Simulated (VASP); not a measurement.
Input:

```
CELL_PARAMETERS angstrom
      0.00000     2.75215     2.71147
      2.71147     0.00000     2.71147
      2.71147     2.75215     0.00000
ATOMIC_POSITIONS crystal
  Yb 0.00000 0.00000 0.00000
```

Calculation: PBE GGA, VASP's PBE PAW potentials (set 64) (plane waves; VASP). Settings: 480 eV cut-off, 8×8×8 Γ-centred mesh, Gaussian smearing of 0.050 eV, potentials Yb_2.

The 4f electrons are frozen in the core of the lanthanide potential, so 4f levels, which can set the real gap, and their magnetism are missing.

Problem. Estimate the energy per atom (σ→0), band gap (on the k-mesh) with the smallest direct gap where there is one.

Solution. 
```json
{
  "band gap (on the k-mesh)": "none (metal, semimetal or under 0.01 eV)",
  "energy per atom (σ→0)": "-1.474 eV/atom"
}
```

The absolute energy has meaning only against runs of the same code, potentials and settings.

The compound is Yb in the fcc structure. This cell was strained or had an atom moved on purpose.
